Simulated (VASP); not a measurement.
# NaCaF3 in VASP: how settings move the PBE single point, part 2 of 2

The system is NaCaF3, cubic perovskite, a generated structure that needn't be the ground state.

VASP 6.6.1, plane waves, PAW; reference level PBE. The steps go on from the part before.

## (6) Variant 4

The input, INCAR:

```
ENCUT = 520.000000
SIGMA = 0.020000
EDIFF = 1.00e-07
GGA = PE
PREC = Accurate
IBRION = -1
ISIF = 2
ISMEAR = -1
NBANDS = 27
NSW = 0
LASPH = .TRUE.
LCHARG = .FALSE.
LWAVE = .FALSE.
LREAL = .FALSE.
NELM = 74
```

The input, KPOINTS:

```
KPOINTS created by Atomic Simulation Environment
0
Gamma
1 1 1
0 0 0
```

The input, POSCAR:

```
Na Ca F
 1.0000000000000000
     4.3805651498150153   -0.0000000000000000    0.0000000000000000
    -0.0000000000000000    4.3805651498150153    0.0000000000000000
     0.0000000000000000    0.0000000000000000    4.3805651498150153
 Na  Ca  F
   1   1   3
Cartesian
  0.0000000000000000  0.0000000000000000 -0.0000000000000000
  2.1902825749075081  2.1902825749075081  2.1902825749075081
  2.1902825749075081  2.1902825749075081  0.0000000000000000
  2.1902825749075081 -0.0000000000000000  2.1902825749075081
 -0.0000000000000000  2.1902825749075081  2.1902825749075081
```

Started as:

```bash
> mpirun -np 1 vasp_std
```

Printed to the terminal (iteration lines stand in OSZICAR):

```text
POSCAR found type information on POSCAR NaCaF
 POSCAR found :  3 types and       5 ions
 LDA part: xc-table for (Slater+PW92), standard interpolation
 POSCAR, INCAR and KPOINTS ok, starting setup
 FFT: planning ... GRIDC
 FFT: planning ... GRID_SOFT
 FFT: planning ... GRID
 WAVECAR not read
 entering main loop
```

OSZICAR:

```text
N       E                     dE             d eps       ncg     rms          rms(c)
DAV:   1     0.401560638307E+03    0.40156E+03   -0.21085E+04    62   0.145E+03
DAV:   2     0.909797128522E+01   -0.39246E+03   -0.38086E+03    65   0.409E+02
DAV:   3    -0.231487168473E+02   -0.32247E+02   -0.32096E+02    54   0.126E+02
DAV:   4    -0.251920712681E+02   -0.20434E+01   -0.20401E+01    92   0.214E+01
DAV:   5    -0.252196592578E+02   -0.27588E-01   -0.27588E-01    68   0.226E+00    0.121E+01
DAV:   6    -0.209013756332E+02    0.43183E+01   -0.19160E+01    60   0.231E+01    0.423E+00
DAV:   7    -0.207288078174E+02    0.17257E+00   -0.60771E-01    70   0.460E+00    0.263E+00
DAV:   8    -0.206494021745E+02    0.79406E-01   -0.15630E-01    54   0.354E+00    0.340E-01
DAV:   9    -0.206448353560E+02    0.45668E-02   -0.23032E-02    84   0.850E-01    0.232E-01
DAV:  10    -0.206439283869E+02    0.90697E-03   -0.25464E-03    54   0.350E-01    0.442E-02
DAV:  11    -0.206438491176E+02    0.79269E-04   -0.40309E-04    92   0.128E-01    0.149E-02
DAV:  12    -0.206438531712E+02   -0.40536E-05   -0.29347E-05    76   0.386E-02    0.503E-03
DAV:  13    -0.206438535183E+02   -0.34708E-06   -0.20398E-06    68   0.107E-02    0.169E-03
DAV:  14    -0.206438533898E+02    0.12843E-06   -0.25990E-07    60   0.365E-03    0.291E-04
DAV:  15    -0.206438533988E+02   -0.89021E-08   -0.18926E-08    36   0.132E-03
   1 F= -.20643853E+02 E0= -.20643853E+02  d E =-.331741E-11
```

OUTCAR, selected sections:

```text
k-points           NKPTS =      1   k-points in BZ     NKDIM =      1   number of bands    NBANDS=     27

   NELECT =      38.0000    total number of electrons

   dimension x,y,z NGX =    36 NGY =   36 NGZ =   36
   dimension x,y,z NGXF=    72 NGYF=   72 NGZF=   72

  energy-cutoff  :      520.00
  volume of cell :       84.06
      direct lattice vectors                 reciprocal lattice vectors
     4.380565150  0.000000000  0.000000000     0.228281047  0.000000000  0.000000000
     0.000000000  4.380565150  0.000000000     0.000000000  0.228281047  0.000000000
     0.000000000  0.000000000  4.380565150     0.000000000  0.000000000  0.228281047

 k-points in reciprocal lattice and weights: KPOINTS created by Atomic Simulation Env
   0.00000000  0.00000000  0.00000000       1.000

 E-fermi :  -1.3356

 k-point     1 :       0.0000    0.0000    0.0000
  band No.  band energies     occupation
      1     -38.1849      2.00000
      2     -23.8422      2.00000
      3     -23.8422      2.00000
      4     -23.8422      2.00000
      5     -20.9873      2.00000
      6     -20.8470      2.00000
      7     -20.8470      2.00000
      8     -19.3275      2.00000
      9     -19.3275      2.00000
     10     -19.3275      2.00000
     11      -2.7853      2.00000
     12      -2.7853      2.00000
     13      -2.7853      2.00000
     14      -2.1488      2.00000
     15      -2.1488      2.00000
     16      -2.1488      2.00000
     17      -1.8890      2.00000
     18      -1.8890      2.00000
     19      -1.8890      2.00000
     20       2.7123      0.00000
     21       6.6236      0.00000
     22       6.6236      0.00000
     23       6.6236      0.00000
     24       8.1594      0.00000
     25       8.1594      0.00000
     26      10.2652      0.00000
     27      10.2652      0.00000

  Total        8.7125201      8.7125201      8.7125201      0.0000000      0.0000000     -0.0000000
  in kB      166.0595841    166.0595841    166.0595841      0.0000000      0.0000000     -0.0000000
  external PRESSURE =     166.0595841 kB  Pullay stress =       0.0000000 kB

 POSITION                                       TOTAL-FORCE (eV/Angst)
 -----------------------------------------------------------------------------------
      0.00000      0.00000      0.00000         0.000000      0.000000      0.000000
      2.19028      2.19028      2.19028         0.000000      0.000000      0.000000
      2.19028      2.19028      0.00000         0.000000      0.000000      0.000000
      2.19028      0.00000      2.19028         0.000000      0.000000      0.000000
      0.00000      2.19028      2.19028         0.000000      0.000000      0.000000
 -----------------------------------------------------------------------------------
    total drift:                                0.000000      0.000000      0.000000

  FREE ENERGIE OF THE ION-ELECTRON SYSTEM (eV)
  ---------------------------------------------------
  free  energy   TOTEN  =       -20.6438533988 eV

  energy  without entropy=      -20.6438533987  energy(sigma->0) =      -20.64385340
```

Wall time 8.8 s (1 MPI rank of Intel Xeon Platinum 8488C, shared host); peak memory 0.2 GiB.

Changed: mesh 1×1×1. The run ends normally. Against the reference the energy moves by +865.0 meV/atom; the pressure goes from 2.0 to 16.6 GPa, the gap on the mesh goes from 5.09 to 4.60 eV.

One k-point can't sample the Brillouin zone of so small a cell. The result is off the reference.

The cure: use a mesh fitted to the cell.

## (7) Comparison

What follows sums up all 2 parts.

| run | changed | ending | energy change (meV/atom) | pressure (GPa) | gap on the mesh (eV; negative: overlap) | electronic steps | time | usable |
| --- | --- | --- | --- | --- | --- | --- | --- | --- |
| ref. | – | converged | 0 | 2.0 | 5.09 | 14 | 50 s | yes |
| 1 | NELM = 55 | converged | 0.0 | 2.0 | 5.09 | 14 | 45 s | yes |
| 2 | GGA = PS, NBANDS = 20 | converged | – | -0.1 | 5.08 | 15 | 45 s | yes |
| 3 | NBANDS = 43, IVDW = 12 | converged | – | 0.8 | 5.09 | 14 | 81 s | yes |
| 4 | mesh 1×1×1 | converged | 865.0 | 16.6 | 4.60 | 15 | 8.8 s | no |

Of 4 altered inputs, 1 ended normally on a faulty or unsound input, 3 gave usable results.
